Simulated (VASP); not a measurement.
These are PBEsol GGA, VASP's PBE PAW potentials (set 64) (plane waves; VASP 6.6.1) values from a run that did not converge.

VASP ran on this input.

POSCAR:
```
GdNi5
1
    4.8108200000     0.0000000000     0.0000000000
   -2.4054100000     4.1662930000     0.0000000000
    0.0000000000     0.0000000000     3.8857000000
Ni Gd
5 1
Direct
  0.3333330000   0.6666670000   0.0000000000
  0.6666670000   0.3333330000   0.0000000000
  0.5000000000   0.0000000000   0.5000000000
  0.5000000000   0.5000000000   0.5000000000
  0.0000000000   0.5000000000   0.5000000000
  0.0000000000   0.0000000000   0.0000000000
```

### KPOINTS
```
Regular mesh
0
G
  5 5 6
```

### INCAR
```
ISPIN=2
MAGMOM=2.0 2.0 2.0 2.0 2.0 7.0
SIGMA=0.1
LORBIT=11
EDIFF=1E-6
ALGO=Normal   ! blocked Davidson
SYSTEM=GdNi5
LASPH=.TRUE.
LREAL=.FALSE.   ! projection in real space or not
LMAXMIX=6   ! l cut-off of mixed one-centre charges
ENCUT=300   ! plane-wave cut-off (eV)
GGA=PS
ISIF=2   ! forces and stress, cell fixed
LWAVE=.FALSE.
NELM=100
PREC=Accurate
ISMEAR=-1   ! Fermi-Dirac
LCHARG=.FALSE.
```

POTCAR, in this order: Ni Gd (PBE.64 set). Program: vasp_std.

What VASP printed:

OUTCAR:
```
 ion  position               nearest neighbor table
   1  0.333  0.667  0.000-   5 2.39   5 2.39   3 2.39   3 2.39   4 2.39   4 2.39   6 2.78   2 2.78
                             2 2.78   6 2.78   6 2.78   2 2.78
   2  0.667  0.333  0.000-   5 2.39   5 2.39   3 2.39   3 2.39   4 2.39   4 2.39   6 2.78   1 2.78
                             1 2.78   6 2.78   6 2.78   1 2.78
   3  0.500  0.000  0.500-   1 2.39   2 2.39   1 2.39   2 2.39   4 2.41   5 2.41   4 2.41   5 2.41
                             6 3.09   6 3.09   6 3.09   6 3.09
   4  0.500  0.500  0.500-   1 2.39   2 2.39   1 2.39   2 2.39   5 2.41   5 2.41   3 2.41   3 2.41
                             6 3.09   6 3.09   6 3.09   6 3.09
   5  0.000  0.500  0.500-   1 2.39   2 2.39   1 2.39   2 2.39   4 2.41   4 2.41   3 2.41   3 2.41
                             6 3.09   6 3.09   6 3.09   6 3.09
   6  0.000  0.000  0.000-   1 2.78   2 2.78   2 2.78   1 2.78   2 2.78   1 2.78   3 3.09   3 3.09
                             3 3.09   3 3.09   5 3.09   5 3.09   5 3.09   4 3.09   4 3.09   5 3.09
  LATTYP: Found a hexagonal cell.
 ALAT       =     4.8108200000
 C/A-ratio  =     0.8077001426
 Subroutine PRICEL returns:
 Original cell was already a primitive cell.
 Subroutine GETGRP returns: Found 24 space group operations
The static configuration has the point symmetry D_6h.
The dynamic configuration has the point symmetry D_6h.
The overall configuration has the point symmetry D_6h.
 Subroutine INISYM returns: Found 24 space group operations
 Subroutine IBZKPT returns following result:
 Found     20 irreducible k-points:

 Following reciprocal coordinates:
            Coordinates               Weight
  0.000000  0.000000  0.000000      1.000000
  0.200000 -0.000000  0.000000      6.000000
  0.400000 -0.000000  0.000000      6.000000
  0.200000  0.200000  0.000000      6.000000
  0.400000  0.200000  0.000000      6.000000
  0.000000  0.000000  0.166667      2.000000
  0.200000 -0.000000  0.166667     12.000000
  0.400000 -0.000000  0.166667     12.000000
  0.200000  0.200000  0.166667     12.000000
  0.400000  0.200000  0.166667     12.000000
  0.000000  0.000000  0.333333      2.000000
  0.200000 -0.000000  0.333333     12.000000
...
```

OSZICAR:
```
...
DAV:  12    -0.389914290436E+02    0.81545E+01   -0.23292E+01  6097   0.192E+01    0.461E+01
DAV:  13    -0.401280227714E+02   -0.11366E+01   -0.63308E-01  6504   0.696E+00    0.466E+01
DAV:  14    -0.395622523585E+02    0.56577E+00   -0.11753E-01  6114   0.341E+00    0.469E+01
DAV:  15    -0.381991939419E+02    0.13631E+01   -0.42464E-01  6177   0.685E+00    0.383E+01
DAV:  16    -0.382099556572E+02   -0.10762E-01   -0.14538E+00  6724   0.125E+01    0.291E+01
DAV:  17    -0.379529403877E+02    0.25702E+00   -0.14267E+00  6056   0.138E+01    0.213E+01
DAV:  18    -0.381863559090E+02   -0.23342E+00   -0.18588E+00  6284   0.144E+01    0.196E+01
DAV:  19    -0.383613341523E+02   -0.17498E+00   -0.46124E-01  6238   0.623E+00    0.145E+01
DAV:  20    -0.384524957352E+02   -0.91162E-01   -0.29836E-01  6753   0.592E+00    0.125E+01
DAV:  21    -0.384694937917E+02   -0.16998E-01   -0.98764E-02  6446   0.351E+00    0.112E+01
DAV:  22    -0.385227170341E+02   -0.53223E-01   -0.66234E-02  6466   0.167E+00    0.104E+01
DAV:  23    -0.384778030321E+02    0.44914E-01   -0.94763E-03  5456   0.932E-01    0.101E+01
DAV:  24    -0.384434660014E+02    0.34337E-01   -0.17926E-03  6892   0.536E-01    0.994E+00
DAV:  25    -0.384677492262E+02   -0.24283E-01   -0.49677E-02  5469   0.222E+00    0.102E+01
DAV:  26    -0.384050006424E+02    0.62749E-01   -0.24092E-02  5653   0.269E+00    0.920E+00
DAV:  27    -0.384506152819E+02   -0.45615E-01   -0.42438E-02  5383   0.263E+00    0.838E+00
DAV:  28    -0.384986053434E+02   -0.47990E-01   -0.35080E-02  5761   0.226E+00    0.749E+00
DAV:  29    -0.385128939552E+02   -0.14289E-01   -0.37293E-02  5757   0.315E+00    0.723E+00
DAV:  30    -0.385285839502E+02   -0.15690E-01   -0.35560E-02  6324   0.153E+00    0.648E+00
DAV:  31    -0.385404576466E+02   -0.11874E-01   -0.11140E-02  5192   0.170E+00    0.597E+00
DAV:  32    -0.385573564900E+02   -0.16899E-01   -0.34958E-02  5745   0.340E+00    0.636E+00
DAV:  33    -0.385475279350E+02    0.98286E-02   -0.91807E-02  5651   0.476E+00    0.693E+00
DAV:  34    -0.385405680678E+02    0.69599E-02   -0.94354E-03  6202   0.124E+00    0.662E+00
DAV:  35    -0.385379825520E+02    0.25855E-02   -0.17861E-03  5763   0.429E-01    0.675E+00
DAV:  36    -0.385371847726E+02    0.79778E-03   -0.11735E-04  6068   0.681E-02    0.670E+00
DAV:  37    -0.385351449331E+02    0.20398E-02   -0.62287E-04  5799   0.341E-01    0.673E+00
DAV:  38    -0.385296178442E+02    0.55271E-02   -0.36737E-04  5640   0.193E-01    0.672E+00
DAV:  39    -0.385211966257E+02    0.84212E-02   -0.28945E-03  5156   0.615E-01    0.640E+00
DAV:  40    -0.385088711838E+02    0.12325E-01   -0.35327E-02  5569   0.338E+00    0.585E+00
DAV:  41    -0.384937512152E+02    0.15120E-01   -0.54348E-02  5995   0.306E+00    0.498E+00
DAV:  42    -0.384978156008E+02   -0.40644E-02   -0.11578E-02  5780   0.681E-01    0.427E+00
DAV:  43    -0.385068371704E+02   -0.90216E-02   -0.93863E-03  5925   0.146E+00    0.482E+00
DAV:  44    -0.385019144941E+02    0.49227E-02   -0.18701E-03  6211   0.461E-01    0.495E+00
DAV:  45    -0.385039229345E+02   -0.20084E-02   -0.48849E-03  5897   0.472E-01    0.458E+00
DAV:  46    -0.385027417622E+02    0.11812E-02   -0.65990E-04  5293   0.193E-01    0.442E+00
DAV:  47    -0.384987552416E+02    0.39865E-02   -0.58613E-04  5999   0.379E-01    0.433E+00
DAV:  48    -0.384994595954E+02   -0.70435E-03   -0.88583E-05  5722   0.836E-02    0.431E+00
DAV:  49    -0.384982545364E+02    0.12051E-02   -0.19288E-04  5792   0.213E-01    0.419E+00
DAV:  50    -0.384842949713E+02    0.13960E-01   -0.11278E-02  6115   0.910E-01    0.335E+00
DAV:  51    -0.385957883423E+02   -0.11149E+00   -0.25562E-01  5783   0.398E+00    0.106E+01
DAV:  52    -0.385139240392E+02    0.81864E-01   -0.21177E-01  5289   0.201E+00    0.120E+01
DAV:  53    -0.385297914294E+02   -0.15867E-01   -0.95153E-03  5425   0.741E-01    0.130E+01
DAV:  54    -0.384783258810E+02    0.51466E-01   -0.69056E-02  6152   0.102E+00    0.113E+01
DAV:  55    -0.384983652547E+02   -0.20039E-01   -0.42126E-03  4904   0.502E-01    0.112E+01
DAV:  56    -0.384549761179E+02    0.43389E-01   -0.27011E-02  5755   0.164E+00    0.784E+00
DAV:  57    -0.384655875190E+02   -0.10611E-01   -0.25435E-02  5561   0.104E+00    0.590E+00
DAV:  58    -0.384859503521E+02   -0.20363E-01   -0.33582E-02  5771   0.124E+00    0.507E+00
DAV:  59    -0.384873047294E+02   -0.13544E-02   -0.36362E-03  5427   0.479E-01    0.427E+00
DAV:  60    -0.384971976140E+02   -0.98929E-02   -0.28885E-02  6053   0.585E-01    0.360E+00
DAV:  61    -0.385076949016E+02   -0.10497E-01   -0.37119E-02  5633   0.161E+00    0.442E+00
DAV:  62    -0.385062722941E+02    0.14226E-02   -0.63183E-03  5759   0.651E-01    0.550E+00
DAV:  63    -0.385063106148E+02   -0.38321E-04   -0.48070E-03  5520   0.471E-01    0.626E+00
DAV:  64    -0.384995059405E+02    0.68047E-02   -0.24494E-03  5697   0.473E-01    0.642E+00
DAV:  65    -0.384919210997E+02    0.75848E-02   -0.51582E-04  5951   0.173E-01    0.647E+00
DAV:  66    -0.384962480056E+02   -0.43269E-02   -0.99644E-04  6063   0.274E-01    0.699E+00
DAV:  67    -0.384817293347E+02    0.14519E-01   -0.52914E-04  5315   0.183E-01    0.680E+00
DAV:  68    -0.384509637527E+02    0.30766E-01   -0.84308E-03  5746   0.646E-01    0.541E+00
DAV:  69    -0.384539099710E+02   -0.29462E-02   -0.16036E-02  5283   0.939E-01    0.445E+00
DAV:  70    -0.384875846051E+02   -0.33675E-01   -0.55849E-03  4992   0.595E-01    0.426E+00
DAV:  71    -0.384967965544E+02   -0.92119E-02   -0.14242E-03  4852   0.288E-01    0.405E+00
DAV:  72    -0.384955188157E+02    0.12777E-02   -0.36372E-04  6282   0.146E-01    0.389E+00
DAV:  73    -0.384906728235E+02    0.48460E-02   -0.75494E-04  5380   0.169E-01    0.369E+00
DAV:  74    -0.384908395820E+02   -0.16676E-03   -0.37941E-04  6024   0.135E-01    0.362E+00
DAV:  75    -0.384571735234E+02    0.33666E-01   -0.41886E-02  5468   0.827E-01    0.331E+00
DAV:  76    -0.384780661905E+02   -0.20893E-01   -0.35942E-03  5145   0.511E-01    0.268E+00
DAV:  77    -0.384878650261E+02   -0.97988E-02   -0.77020E-04  5651   0.202E-01    0.232E+00
DAV:  78    -0.384870576979E+02    0.80733E-03   -0.27602E-04  6310   0.817E-02    0.196E+00
DAV:  79    -0.384847502233E+02    0.23075E-02   -0.30709E-03  5663   0.322E-01    0.189E+00
DAV:  80    -0.384871906654E+02   -0.24404E-02   -0.72071E-03  5371   0.596E-01    0.273E+00
DAV:  81    -0.384964956380E+02   -0.93050E-02   -0.24028E-03  5487   0.348E-01    0.364E+00
DAV:  82    -0.384956028793E+02    0.89276E-03   -0.62583E-04  5189   0.222E-01    0.423E+00
DAV:  83    -0.384925865550E+02    0.30163E-02   -0.24125E-04  5531   0.180E-01    0.443E+00
DAV:  84    -0.384903283284E+02    0.22582E-02   -0.15176E-04  5433   0.112E-01    0.441E+00
DAV:  85    -0.384895609169E+02    0.76741E-03   -0.40039E-04  5278   0.140E-01    0.428E+00
DAV:  86    -0.384867590663E+02    0.28019E-02   -0.92048E-04  6017   0.271E-01    0.389E+00
DAV:  87    -0.384825812247E+02    0.41778E-02   -0.72074E-04  5355   0.159E-01    0.334E+00
DAV:  88    -0.384780780044E+02    0.45032E-02   -0.27648E-03  5401   0.214E-01    0.249E+00
DAV:  89    -0.384780284762E+02    0.49528E-04   -0.40728E-03  5582   0.274E-01    0.155E+00
DAV:  90    -0.384824199631E+02   -0.43915E-02   -0.28852E-03  5975   0.297E-01    0.854E-01
DAV:  91    -0.384857310894E+02   -0.33111E-02   -0.15981E-03  6202   0.281E-01    0.368E-01
DAV:  92    -0.384878218079E+02   -0.20907E-02   -0.89484E-04  5988   0.277E-01    0.413E-01
DAV:  93    -0.384875131267E+02    0.30868E-03   -0.18386E-04  5315   0.106E-01    0.418E-01
DAV:  94    -0.384883849775E+02   -0.87185E-03   -0.65222E-04  6009   0.200E-01    0.668E-01
DAV:  95    -0.384895599494E+02   -0.11750E-02   -0.90960E-04  5809   0.272E-01    0.892E-01
DAV:  96    -0.384882792729E+02    0.12807E-02   -0.43618E-04  5182   0.190E-01    0.449E-01
DAV:  97    -0.384878849387E+02    0.39433E-03   -0.37345E-04  6524   0.185E-01    0.620E-01
DAV:  98    -0.384875145403E+02    0.37040E-03   -0.49870E-04  6162   0.197E-01    0.952E-01
DAV:  99    -0.384856205368E+02    0.18940E-02   -0.27997E-04  5510   0.111E-01    0.794E-01
DAV: 100    -0.384851920294E+02    0.42851E-03   -0.36109E-04  6121   0.103E-01
   1 F= -.38485192E+02 E0= -.38224145E+02  d E =-.522094E+00  mag=     0.2042
```

**OUTCAR**
```
------------------------ aborting loop EDIFF was not reached (unconverged)  ----------------------------
  FORCE on cell =-STRESS in cart. coord.  units (eV):
  Direction    XX          YY          ZZ          XY          YZ          ZX
  --------------------------------------------------------------------------------------
  Total        0.2334851      0.2334852     -0.0867419      0.0000000      0.0000000      0.0000000
  in kB        4.8032097      4.8032112     -1.7844365      0.0000000      0.0000000      0.0000000
  external PRESSURE =       2.6073282 kB  Pullay stress =       0.0000000 kB
  volume of cell :       77.88
      direct lattice vectors                 reciprocal lattice vectors
     4.810820000  0.000000000  0.000000000     0.207864771  0.120010763  0.000000000
    -2.405410000  4.166293000  0.000000000     0.000000000  0.240021525  0.000000000
     0.000000000  0.000000000  3.885700000     0.000000000  0.000000000  0.257353887
 POSITION                                       TOTAL-FORCE (eV/Angst)
 -----------------------------------------------------------------------------------
     -0.00000      2.77753      0.00000         0.000000      0.000000      0.000000
      2.40541      1.38876      0.00000        -0.000000     -0.000000     -0.000000
      2.40541      0.00000      1.94285        -0.000000      0.000000      0.000000
      1.20270      2.08315      1.94285        -0.000000      0.000000      0.000000
     -1.20270      2.08315      1.94285        -0.000000      0.000000      0.000000
      0.00000      0.00000      0.00000        -0.000000      0.000000      0.000000
 -----------------------------------------------------------------------------------
    total drift:                                0.000000      0.000000      0.000000
  FREE ENERGIE OF THE ION-ELECTRON SYSTEM (eV)
  ---------------------------------------------------
  free  energy   TOTEN  =       -38.4851920294 eV

  energy  without entropy=      -37.9630976886  energy(sigma->0) =      -38.22414486

 total charge

# of ion       s       p       d       f       tot
--------------------------------------------------
    1        0.559   0.484   8.370   0.000   9.414
    2        0.559   0.484   8.370   0.000   9.414
    3        0.559   0.510   8.329   0.000   9.398
    4        0.559   0.510   8.329   0.000   9.398
    5        0.559   0.510   8.329   0.000   9.398
    6        2.036   5.554   0.493   7.226  15.309
--------------------------------------------------
tot          4.833   8.053  42.219   7.226  62.332

 magnetization (x)

# of ion       s       p       d       f       tot
--------------------------------------------------
    1        0.001  -0.012   0.189   0.000   0.178
    2        0.001  -0.012   0.189   0.000   0.178
    3       -0.002  -0.008   0.230   0.000   0.220
    4       -0.002  -0.008   0.230   0.000   0.220
    5       -0.002  -0.008   0.230   0.000   0.220
    6       -0.001   0.002  -0.021  -0.721  -0.741
--------------------------------------------------
tot         -0.004  -0.046   1.047  -0.721   0.275
```
(Selected blocks of OUTCAR.)

File stdout:
```
...
DAV:  81    -0.384964956380E+02   -0.93050E-02   -0.24028E-03  5487   0.348E-01    0.364E+00
DAV:  82    -0.384956028793E+02    0.89276E-03   -0.62583E-04  5189   0.222E-01    0.423E+00
DAV:  83    -0.384925865550E+02    0.30163E-02   -0.24125E-04  5531   0.180E-01    0.443E+00
DAV:  84    -0.384903283284E+02    0.22582E-02   -0.15176E-04  5433   0.112E-01    0.441E+00
DAV:  85    -0.384895609169E+02    0.76741E-03   -0.40039E-04  5278   0.140E-01    0.428E+00
DAV:  86    -0.384867590663E+02    0.28019E-02   -0.92048E-04  6017   0.271E-01    0.389E+00
DAV:  87    -0.384825812247E+02    0.41778E-02   -0.72074E-04  5355   0.159E-01    0.334E+00
DAV:  88    -0.384780780044E+02    0.45032E-02   -0.27648E-03  5401   0.214E-01    0.249E+00
DAV:  89    -0.384780284762E+02    0.49528E-04   -0.40728E-03  5582   0.274E-01    0.155E+00
DAV:  90    -0.384824199631E+02   -0.43915E-02   -0.28852E-03  5975   0.297E-01    0.854E-01
DAV:  91    -0.384857310894E+02   -0.33111E-02   -0.15981E-03  6202   0.281E-01    0.368E-01
DAV:  92    -0.384878218079E+02   -0.20907E-02   -0.89484E-04  5988   0.277E-01    0.413E-01
DAV:  93    -0.384875131267E+02    0.30868E-03   -0.18386E-04  5315   0.106E-01    0.418E-01
DAV:  94    -0.384883849775E+02   -0.87185E-03   -0.65222E-04  6009   0.200E-01    0.668E-01
DAV:  95    -0.384895599494E+02   -0.11750E-02   -0.90960E-04  5809   0.272E-01    0.892E-01
DAV:  96    -0.384882792729E+02    0.12807E-02   -0.43618E-04  5182   0.190E-01    0.449E-01
DAV:  97    -0.384878849387E+02    0.39433E-03   -0.37345E-04  6524   0.185E-01    0.620E-01
DAV:  98    -0.384875145403E+02    0.37040E-03   -0.49870E-04  6162   0.197E-01    0.952E-01
DAV:  99    -0.384856205368E+02    0.18940E-02   -0.27997E-04  5510   0.111E-01    0.794E-01
DAV: 100    -0.384851920294E+02    0.42851E-03   -0.36109E-04  6121   0.103E-01

 -----------------------------------------------------------------------------
|                                                                             |
|           W    W    AA    RRRRR   N    N  II  N    N   GGGG   !!!           |
|           W    W   A  A   R    R  NN   N  II  NN   N  G    G  !!!           |
|           W    W  A    A  R    R  N N  N  II  N N  N  G       !!!           |
|           W WW W  AAAAAA  RRRRR   N  N N  II  N  N N  G  GGG   !            |
|           WW  WW  A    A  R   R   N   NN  II  N   NN  G    G                |
|           W    W  A    A  R    R  N    N  II  N    N   GGGG   !!!           |
|                                                                             |
|     The electronic self-consistency was not achieved in the given           |
|     number of steps (NELM). The forces and other quantities evaluated       |
|     might not be reliable so examine the results carefully. If you find     |
|     spurious results, we suggest increasing NELM, if you were close to      |
|     convergence or switching to a different ALGO or adjusting the           |
|     density mixing parameters otherwise.                                    |
|                                                                             |
 -----------------------------------------------------------------------------

   1 F= -.38485192E+02 E0= -.38224145E+02  d E =-.522094E+00  mag=     0.2042
```

Convergence was not reached in 100 steps. The last step isn't the ground state: Gd's half-filled 4f shell should hold a moment of about 7 μB, but the Gd site stands at -0.74 μB. The energy, moments and stress printed here are therefore not PBEsol results for GdNi5.

At this cut-off the stress carries a Pulay error, which pulls relaxed volumes low.

The structure comes from a measured GdNi5 entry of the Crystallography Open Database, whose conditions weren't checked. Its lattice was scaled by 0.98, which makes the volume 5.9 % smaller than the measured one, and the cell was not relaxed. The k-mesh is coarse (spacing up to 0.30 per Å, 2π included), so the numbers may not be converged in it.
